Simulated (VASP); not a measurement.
A cell of Gd (hcp) near equilibrium:

```
CELL_PARAMETERS angstrom
      1.82738    -3.16512     0.00000
      1.82738     3.16512     0.00000
      0.00000     0.00000     5.71007
ATOMIC_POSITIONS crystal
  Gd 0.33333 0.66667 0.25000
  Gd 0.66667 0.33333 0.75000
```

Computed with PBE GGA, VASP's PBE PAW potentials (set 64) (plane waves; VASP 6.6.1).

The 4f electrons are frozen in the core of the lanthanide potential and the runs are not spin-polarised, so the 4f levels and the ferromagnetism of real Gd are missing.

```json
[
 {"run": "as it is", "ΔE (meV/atom)": "0.0", "σxx": "-0.04", "σyy": "-0.04", "σzz": "-0.03", "largest shear component, with its sign (GPa)": "0.00", "largest force (eV/Å)": "0.000"},
 {"run": "after one change", "ΔE (meV/atom)": "10.9", "σxx": "-0.47", "σyy": "-2.54", "σzz": "-1.04", "largest shear component, with its sign (GPa)": "0.00", "largest force (eV/Å)": "0.052"}
]
```
Stress is in GPa, positive when the cell is compressed.

Q: Which change was made?
(A) uniaxial strain of +1.0 % along y
(B) atom 1 (Gd) moved by -0.025 Å along x
(C) uniaxial strain of +4.0 % along y
(D) biaxial strain of +2.0 % in the xy plane

A: C, uniaxial strain of +4.0 % along y
